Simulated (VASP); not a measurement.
All values below come from PBE GGA, VASP's PBE PAW potentials (set 64) (plane waves; VASP).

VASP ran on this input.

**KPOINTS**
```
Automatic mesh
0
G
  13 13 13
0 0 0
```

File POSCAR:
```
NbC
1
    0.0000000000     2.2350000000     2.2350000000
    2.2350000000     0.0000000000     2.2350000000
    2.2350000000     2.2350000000     0.0000000000
Nb C
1 1
Direct
  0.0000000000   0.0000000000   0.0000000000
  0.5000000000   0.5000000000   0.5000000000
```

INCAR:
```
SYSTEM = NbC
PREC = Accurate; ENCUT = 500; LREAL = .False.
LASPH = .True.
EDIFF = 1E-6; NELM = 100; ALGO = Normal
LMAXMIX = 4
ISMEAR = 1; SIGMA = 0.1
GGA = PE
ISIF = 2
LWAVE = .False.; LCHARG = .False.
```

POTCAR, in this order: Nb_sv C (PBE.64 set). Program: vasp_std.

Output of the run:

**OUTCAR**
```
 ion  position               nearest neighbor table
   1  0.000  0.000  0.000-   2 2.23   2 2.23   2 2.23   2 2.23   2 2.23   2 2.23
   2  0.500  0.500  0.500-   1 2.23   1 2.23   1 2.23   1 2.23   1 2.23   1 2.23
  LATTYP: Found a face centered cubic cell.
 ALAT       =     4.4700000000
 Subroutine PRICEL returns:
 Original cell was already a primitive cell.
 Subroutine GETGRP returns: Found 48 space group operations
The static configuration has the point symmetry O_h .
The dynamic configuration has the point symmetry O_h .
 Subroutine INISYM returns: Found 48 space group operations
 Subroutine IBZKPT returns following result:
 Found     84 irreducible k-points:

 Following reciprocal coordinates:
            Coordinates               Weight
  0.000000  0.000000  0.000000      1.000000
  0.076923  0.000000  0.000000      8.000000
  0.153846  0.000000  0.000000      8.000000
  0.230769  0.000000  0.000000      8.000000
  0.307692  0.000000  0.000000      8.000000
  0.384615  0.000000  0.000000      8.000000
  0.461538  0.000000  0.000000      8.000000
  0.076923  0.076923  0.000000      6.000000
  0.153846  0.076923  0.000000     24.000000
...
```

**OSZICAR**
```
       N       E                     dE             d eps       ncg     rms          rms(c)
DAV:   1     0.146743472880E+03    0.14674E+03   -0.90577E+03  2024   0.137E+03
DAV:   2    -0.148304986335E+02   -0.16157E+03   -0.15479E+03  2328   0.487E+02
DAV:   3    -0.237699702684E+02   -0.89395E+01   -0.86285E+01  2956   0.930E+01
DAV:   4    -0.242937323263E+02   -0.52376E+00   -0.52166E+00  3052   0.224E+01
DAV:   5    -0.243154754981E+02   -0.21743E-01   -0.21723E-01  3092   0.358E+00    0.131E+01
DAV:   6    -0.206742929776E+02    0.36412E+01   -0.19261E+01  3088   0.384E+01    0.395E+00
DAV:   7    -0.205495650557E+02    0.12473E+00   -0.77201E-01  2832   0.928E+00    0.233E+00
DAV:   8    -0.205466924129E+02    0.28726E-02   -0.11003E-01  2980   0.388E+00    0.629E-01
DAV:   9    -0.205449832265E+02    0.17092E-02   -0.14545E-02  2804   0.119E+00    0.306E-01
DAV:  10    -0.205453890709E+02   -0.40584E-03   -0.11848E-03  3168   0.442E-01    0.710E-02
DAV:  11    -0.205453513324E+02    0.37739E-04   -0.23466E-04  2712   0.114E-01    0.206E-02
DAV:  12    -0.205453516657E+02   -0.33333E-06   -0.16225E-05  3188   0.533E-02    0.515E-03
DAV:  13    -0.205453512725E+02    0.39321E-06   -0.34485E-07  1580   0.785E-03
   1 F= -.20545351E+02 E0= -.20545502E+02  d E =0.452843E-03
```

OUTCAR:
```
------------------------ aborting loop because EDIFF is reached ----------------------------------------
  FORCE on cell =-STRESS in cart. coord.  units (eV):
  Direction    XX          YY          ZZ          XY          YZ          ZX
  --------------------------------------------------------------------------------------
  Total        0.3495116      0.3495116      0.3495116      0.0000000     -0.0000000     -0.0000000
  in kB       25.0789659     25.0789659     25.0789659      0.0000000     -0.0000000     -0.0000000
  external PRESSURE =      25.0789659 kB  Pullay stress =       0.0000000 kB
  volume of cell :       22.33
      direct lattice vectors                 reciprocal lattice vectors
     0.000000000  2.235000000  2.235000000    -0.223713647  0.223713647  0.223713647
     2.235000000  0.000000000  2.235000000     0.223713647 -0.223713647  0.223713647
     2.235000000  2.235000000  0.000000000     0.223713647  0.223713647 -0.223713647
  FREE ENERGIE OF THE ION-ELECTRON SYSTEM (eV)
  ---------------------------------------------------
  free  energy   TOTEN  =       -20.5453512725 eV

  energy  without entropy=      -20.5458041160  energy(sigma->0) =      -20.54550222
```
(Selected blocks of OUTCAR.)

The compound is NbC in the rock salt structure. The cell was not relaxed at this level. The run is one of a series of settings (ENCUT = 500 against the base run), some of them coarse on purpose. The electron count is odd and the run is not spin-polarised, which forces a metal.
